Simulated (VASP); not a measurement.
Computed with r2SCAN meta-GGA, VASP's PBE PAW potentials (set 64) (plane waves; VASP 6.6.1).

The input files of a VASP run:

**POSCAR**
```
PtS2
1
    1.7730151855    -3.0709524546    -0.0000000000
    1.7730151855     3.0709524546     0.0000000000
    0.0000000000     0.0000000000     5.6037654660
Pt S
1 2
Direct
  1.0000000000   0.0000000000   0.0000000000
  0.3333330000   0.6666670000   0.2202038716
  0.6666670000   0.3333330000   0.7797961284
```

INCAR:
```
SYSTEM = PtS2
PREC = Accurate; ENCUT = 400; LREAL = .FALSE.
LASPH = .TRUE.
EDIFF = 1E-6; NELM = 100; ALGO = Normal
LMAXMIX = 6; LMIXTAU = .TRUE.
ISMEAR = 0; SIGMA = 0.05
METAGGA = R2SCAN
IBRION = 2; NSW = 60; ISIF = 3
EDIFFG = -0.02
LWAVE = .FALSE.; LCHARG = .FALSE.
```

File KPOINTS:
```
K-points
0
G
7 7 4
```

POTCAR, in this order: Pt S (PBE.64 set). Program: vasp_std.

What VASP printed:

File OUTCAR:
```
 ion  position               nearest neighbor table
   1  0.000  0.000  0.000-   2 2.39   3 2.39   3 2.39   2 2.39   3 2.39   2 2.39
   2  0.333  0.667  0.220-   1 2.39   1 2.39   1 2.39
   3  0.667  0.333  0.780-   1 2.39   1 2.39   1 2.39
  LATTYP: Found a hexagonal cell.
 ALAT       =     3.5460304322
 C/A-ratio  =     1.5802925477
 Subroutine PRICEL returns:
 Original cell was already a primitive cell.
 Subroutine GETGRP returns: Found 12 space group operations
The static configuration has the point symmetry D_3d.
The dynamic configuration has the point symmetry D_3d.
 Subroutine INISYM returns: Found 12 space group operations
 Subroutine IBZKPT returns following result:
 Found     28 irreducible k-points:

 Following reciprocal coordinates:
            Coordinates               Weight
  0.000000  0.000000  0.000000      1.000000
  0.142857  0.000000  0.000000      6.000000
  0.285714  0.000000  0.000000      6.000000
  0.428571 -0.000000  0.000000      6.000000
  0.142857  0.142857  0.000000      6.000000
  0.285714  0.142857  0.000000     12.000000
  0.428571  0.142857  0.000000      6.000000
...
```

**OSZICAR**
```
       N       E                     dE             d eps       ncg     rms          rms(c)
DAV:   1     0.424932230014E+02    0.42493E+02   -0.91563E+03   864   0.106E+03
DAV:   2    -0.716205452241E+02   -0.11411E+03   -0.11160E+03  1078   0.226E+02
DAV:   3    -0.758834798115E+02   -0.42629E+01   -0.42471E+01  1078   0.488E+01
DAV:   4    -0.759311995670E+02   -0.47720E-01   -0.47712E-01  1057   0.553E+00
DAV:   5    -0.759321908496E+02   -0.99128E-03   -0.99127E-03  1092   0.763E-01    0.185E+01
DAV:   6    -0.704991389374E+02    0.54331E+01   -0.10934E+01   924   0.349E+01    0.134E+01
DAV:   7    -0.687598638173E+02    0.17393E+01   -0.15732E+00   896   0.147E+01    0.671E+00
DAV:   8    -0.688395274098E+02   -0.79664E-01   -0.28875E-01   966   0.431E+00    0.148E+00
DAV:   9    -0.688397685245E+02   -0.24111E-03   -0.65594E-02   875   0.317E+00    0.330E-01
DAV:  10    -0.688726253868E+02   -0.32857E-01   -0.27224E-02   945   0.144E+00    0.254E-01
DAV:  11    -0.688617958467E+02    0.10830E-01   -0.69875E-03   882   0.938E-01    0.245E-01
DAV:  12    -0.688730049436E+02   -0.11209E-01   -0.36838E-03   903   0.659E-01    0.615E-02
DAV:  13    -0.688731332803E+02   -0.12834E-03   -0.45297E-04  1050   0.250E-01    0.362E-02
DAV:  14    -0.688730345845E+02    0.98696E-04   -0.22618E-04   938   0.179E-01    0.297E-02
DAV:  15    -0.688732793327E+02   -0.24475E-03   -0.17564E-04   896   0.142E-01    0.510E-03
DAV:  16    -0.688733369757E+02   -0.57643E-04   -0.87369E-06  1134   0.347E-02    0.440E-03
DAV:  17    -0.688733387532E+02   -0.17776E-05   -0.13719E-07   644   0.362E-03    0.525E-03
DAV:  18    -0.688733272556E+02    0.11498E-04   -0.77716E-07   784   0.104E-02    0.222E-03
DAV:  19    -0.688733267455E+02    0.51013E-06   -0.19172E-07   553   0.456E-03
   1 F= -.68873327E+02 E0= -.68873327E+02  d E =-.688733E+02
```

### OUTCAR
```
------------------------ aborting loop because EDIFF is reached ----------------------------------------
  FORCE on cell =-STRESS in cart. coord.  units (eV):
  Direction    XX          YY          ZZ          XY          YZ          ZX
  --------------------------------------------------------------------------------------
  Total        0.0369400      0.0369400      0.0027115      0.0000000      0.0000000     -0.0000000
  in kB        0.9698667      0.9698667      0.0711907      0.0000000      0.0000000     -0.0000000
  external PRESSURE =       0.6703080 kB  Pullay stress =       0.0000000 kB
  volume of cell :       61.02
      direct lattice vectors                 reciprocal lattice vectors
     1.773015186 -3.070952455  0.000000000     0.282005481 -0.162815937  0.000000000
     1.773015186  3.070952455  0.000000000     0.282005481  0.162815937  0.000000000
     0.000000000  0.000000000  5.603765466     0.000000000  0.000000000  0.178451437
 POSITION                                       TOTAL-FORCE (eV/Angst)
 -----------------------------------------------------------------------------------
      0.00000      0.00000      0.00000        -0.000000     -0.000000      0.000000
      1.77302      1.02365      1.23397         0.000000      0.000000      0.000056
      1.77302     -1.02365      4.36979        -0.000000     -0.000000     -0.000056
 -----------------------------------------------------------------------------------
    total drift:                                0.000000     -0.000000      0.000000
  FREE ENERGIE OF THE ION-ELECTRON SYSTEM (eV)
  ---------------------------------------------------
  free  energy   TOTEN  =       -68.8733267455 eV

  energy  without entropy=      -68.8733267455  energy(sigma->0) =      -68.87332675

 reached required accuracy - stopping structural energy minimisation
```
(Selected blocks of OUTCAR.)

The compound is PtS2 in the 1T layered structure. It was relaxed first, which changed the volume by +12 %. The start is the result of an earlier pass.
